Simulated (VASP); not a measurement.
All values below come from rev-vdW-DF2, VASP's PBE PAW potentials (set 64) (plane waves; VASP).

Input for VASP

POSCAR:
```
PbI2
1.0
  2.2905643058  -3.9673739166   0.0000000000
  2.2905643058   3.9673739166   0.0000000000
  0.0000000000   0.0000000000   7.0288261721
Pb I
1 2
Direct
  0.0000000000   0.0000000000   0.0000000000
  0.3333330000   0.6666670000   0.2687932092
  0.6666670000   0.3333330000   0.7312067908
```

### INCAR
```
LWAVE  =  .FALSE.
ICHARG  =  11   ! fixed density
ENCUT  =  520   ! plane-wave cut-off (eV)
LASPH  =  .TRUE.   ! aspherical one-centre terms
AGGAC  =  0.0
SIGMA  =  0.05   ! width (eV)
LORBIT  =  11   ! lm-projected
SYSTEM  =  PbI2
ALGO  =  Normal
LCHARG  =  .FALSE.
PARAM2  =  0.7114
PREC  =  Accurate
PARAM1  =  0.1234568
LUSE_VDW  =  .TRUE.
ZAB_VDW  =  -1.8867
ISMEAR  =  0   ! Gaussian
LMAXMIX  =  4   ! l cut-off of mixed one-centre charges
GGA  =  MK
LREAL  =  .FALSE.   ! projection in real space or not
NELM  =  100
EDIFF  =  1E-7   ! SCF stop (eV)
```

### KPOINTS
```
k-points along high-symmetry lines
10
Line-mode
Reciprocal
  0.000000   0.000000   0.000000 ! GAMMA
  0.500000  -0.000000   0.000000 ! M

  0.500000  -0.000000   0.000000 ! M
  0.333333   0.333333   0.000000 ! K

  0.333333   0.333333   0.000000 ! K
  0.000000   0.000000   0.000000 ! GAMMA

  0.000000   0.000000   0.000000 ! GAMMA
  0.000000   0.000000   0.500000 ! A

  0.000000   0.000000   0.500000 ! A
  0.500000  -0.000000   0.500000 ! L

  0.500000  -0.000000   0.500000 ! L
  0.333333   0.333333   0.500000 ! H

  0.333333   0.333333   0.500000 ! H
  0.000000   0.000000   0.500000 ! A

  0.500000  -0.000000   0.500000 ! L
  0.500000  -0.000000   0.000000 ! M

  0.333333   0.333333   0.500000 ! H
  0.333333   0.333333   0.000000 ! K
```

POTCAR, in this order: Pb_d I (PBE.64 set). Program: vasp_std. Read from the step before: CHGCAR.

The resulting files:

OSZICAR:
```
       N       E                     dE             d eps       ncg     rms          rms(c)
DAV:   1     0.240327420248E+03    0.24033E+03   -0.11907E+04  3240   0.137E+03
DAV:   2     0.199029151448E+02   -0.22042E+03   -0.21546E+03  3748   0.327E+02
DAV:   3    -0.109088640821E+01   -0.20994E+02   -0.20492E+02  4200   0.108E+02
DAV:   4    -0.184108689017E+01   -0.75020E+00   -0.74884E+00  4172   0.246E+01
DAV:   5    -0.185795390015E+01   -0.16867E-01   -0.16865E-01  4102   0.334E+00
DAV:   6    -0.185843202817E+01   -0.47813E-03   -0.47812E-03  4404   0.535E-01
DAV:   7    -0.185843776912E+01   -0.57410E-05   -0.57409E-05  4074   0.609E-02
DAV:   8    -0.185843787230E+01   -0.10318E-06   -0.10319E-06  4390   0.866E-03
DAV:   9    -0.185843787330E+01   -0.99726E-09   -0.97262E-09  2714   0.900E-04
   1 F= -.18584379E+01 E0= -.18584379E+01  d E =-.181087E-14
```

OUTCAR:
```
 val. band max:        2.4042710474   @ k =   0.0000   0.0000   0.5000

 cond. band min:       4.5353168601   @ k =   0.0000   0.0000   0.5000



 k-point     1 :       0.0000    0.0000    0.0000
  band No.  band energies     occupation
      1     -13.7395      2.00000
      2     -13.7395      2.00000
      3     -13.7235      2.00000
      4     -13.7182      2.00000
      5     -13.7182      2.00000
      6      -9.7335      2.00000
      7      -9.0304      2.00000
      8      -4.6070      2.00000
      9       1.1935      2.00000
     10       1.4621      2.00000
     11       1.4621      2.00000
     12       1.5279      2.00000
     13       1.5279      2.00000
     14       1.7088      2.00000
     15       4.8272      0.00000
     16       5.6733      0.00000
     17       5.6733      0.00000
     18       8.6300      0.00000

 k-point     2 :       0.0556    0.0000    0.0000
  band No.  band energies     occupation
      1     -13.7404      2.00000
      2     -13.7391      2.00000
      3     -13.7232      2.00000
      4     -13.7185      2.00000
      5     -13.7181      2.00000
      6      -9.7200      2.00000
      7      -9.0242      2.00000
      8      -4.6138      2.00000
      9       0.9307      2.00000
     10       1.3507      2.00000
     11       1.3693      2.00000
     12       1.6089      2.00000
     13       1.6982      2.00000
     14       1.7964      2.00000
     15       4.9051      0.00000
     16       5.5899      0.00000
     17       5.6932      0.00000
     18       8.7809      0.00000

 k-point     3 :       0.1111    0.0000    0.0000
  band No.  band energies     occupation
      1     -13.7432      2.00000
      2     -13.7379      2.00000
      3     -13.7223      2.00000
      4     -13.7192      2.00000
      5     -13.7178      2.00000
      6      -9.6800      2.00000
      7      -9.0066      2.00000
      8      -4.6354      2.00000
      9       0.5726      2.00000
     10       1.1264      2.00000
...
```

The density is held fixed in this step, so its total energy and stress have no physical meaning. Unless said otherwise, spin-orbit coupling is left out, though it shifts the bands of the heavy elements here.

The compound is PbI2 in the 1T layered structure. It was relaxed first.
